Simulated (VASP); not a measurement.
Computed with PBEsol GGA, VASP's PBE PAW potentials (set 64) (plane waves; VASP).

A VASP calculation is set up with these files.

**INCAR**
```
ALGO = Normal
EDIFF = 1E-7
ENCUT = 400
GGA = PS
ICHARG = 11
ISMEAR = 0
LASPH = .True.
LCHARG = .False.
LMAXMIX = 4
LORBIT = 11
LREAL = .False.
LWAVE = .False.
NELM = 100
PREC = Accurate
SIGMA = 0.05
SYSTEM = In
```

### POSCAR
```
In
1.0
  1.6818863045   0.9710374930   5.2237180605
 -1.6818863045   0.9710374930   5.2237180605
  0.0000000000  -1.9420749861   5.2237180605
In
2
Cartesian
 -0.0000000000  -0.0000000000   3.9169418658
 -0.0000000000  -0.0000000001  11.7542123157
```

KPOINTS:
```
k-points along high-symmetry lines
12
Line-mode
Reciprocal
  0.000000   0.000000   0.000000 ! GAMMA
  0.500000   0.500000   0.500000 ! T

  0.500000   0.500000   0.500000 ! T
  0.768710   0.231290   0.500000 ! H_2

  0.500000  -0.231290   0.231290 ! H_0
  0.500000   0.000000   0.000000 ! L

  0.500000   0.000000   0.000000 ! L
  0.000000   0.000000   0.000000 ! GAMMA

  0.000000   0.000000   0.000000 ! GAMMA
  0.365645  -0.365645   0.000000 ! S_0

  0.634355   0.000000   0.365645 ! S_2
  0.500000   0.000000   0.500000 ! F

  0.500000   0.000000   0.500000 ! F
  0.000000   0.000000   0.000000 ! GAMMA
```

POTCAR, in this order: In_d (PBE.64 set). Program: vasp_std. Read from the step before: CHGCAR.

Output

### OSZICAR
```
       N       E                     dE             d eps       ncg     rms          rms(c)
DAV:   1     0.178675119673E+03    0.17868E+03   -0.12011E+04  2864   0.186E+03
DAV:   2     0.291147121720E+01   -0.17576E+03   -0.17425E+03  2859   0.365E+02
DAV:   3    -0.786321950514E+01   -0.10775E+02   -0.10721E+02  3674   0.114E+02
DAV:   4    -0.808048119432E+01   -0.21726E+00   -0.21716E+00  3499   0.180E+01
DAV:   5    -0.809159001793E+01   -0.11109E-01   -0.11109E-01  4420   0.300E+00
DAV:   6    -0.809171338582E+01   -0.12337E-03   -0.12337E-03  3509   0.333E-01
DAV:   7    -0.809172039258E+01   -0.70068E-05   -0.70067E-05  4515   0.696E-02
DAV:   8    -0.809172050368E+01   -0.11110E-06   -0.11048E-06  3569   0.981E-03
DAV:   9    -0.809172050756E+01   -0.38781E-08   -0.33081E-08  2687   0.201E-03
   1 F= -.80917205E+01 E0= -.80906890E+01  d E =-.206298E-02
```

### OUTCAR
```
 val. band max:        7.1975644401   @ k =   0.5000  -0.0210   0.0210

 cond. band min:       7.2296458806   @ k =   0.3324  -0.3324   0.0000



 k-point     1 :       0.0000    0.0000    0.0000
  band No.  band energies     occupation
      1      -7.0345      2.00000
      2      -6.9879      2.00000
      3      -6.9879      2.00000
      4      -6.9527      2.00000
      5      -6.9527      2.00000
      6      -6.9136      2.00000
      7      -6.7695      2.00000
      8      -6.7695      2.00000
      9      -6.5879      2.00000
     10      -6.5879      2.00000
     11      -2.1133      2.00000
     12       3.8255      2.00000
     13       4.3072      2.00000
     14      15.5111      0.00000
     15      15.5111      0.00000
     16      17.8985      0.00000
     17      17.9080      0.00000

 k-point     2 :       0.0455    0.0455    0.0455
  band No.  band energies     occupation
      1      -7.0338      2.00000
      2      -6.9864      2.00000
      3      -6.9864      2.00000
      4      -6.9520      2.00000
      5      -6.9520      2.00000
      6      -6.9139      2.00000
      7      -6.7700      2.00000
      8      -6.7700      2.00000
      9      -6.5897      2.00000
     10      -6.5897      2.00000
     11      -2.1011      2.00000
     12       3.4665      2.00000
     13       4.6903      2.00000
     14      15.5189      0.00000
     15      15.5189      0.00000
     16      17.8715      0.00000
     17      17.9157      0.00000

 k-point     3 :       0.0909    0.0909    0.0909
  band No.  band energies     occupation
      1      -7.0313      2.00000
      2      -6.9820      2.00000
      3      -6.9820      2.00000
      4      -6.9501      2.00000
      5      -6.9501      2.00000
      6      -6.9150      2.00000
      7      -6.7713      2.00000
      8      -6.7713      2.00000
      9      -6.5951      2.00000
     10      -6.5951      2.00000
     11      -2.0644      2.00000
     12       2.9644      2.00000
...
```

The density is held fixed in this step, so its total energy and stress have no physical meaning. Unless said otherwise, spin-orbit coupling is left out, though it shifts the bands of the heavy elements here.

The structure was generated: In was put into the A7 type (R-3m), which need not be its known phase. It was relaxed first, which changed the volume by -5 %. The relaxation all but removed the pairing of layers that marks A7: the layers are now almost evenly spaced, and the structure is a slightly distorted fcc one.

The result is a metal. The "val. band max" and "cond. band min" in the log are only the nearest levels below and above the Fermi level among the k-points sampled, so their difference isn't a band gap.
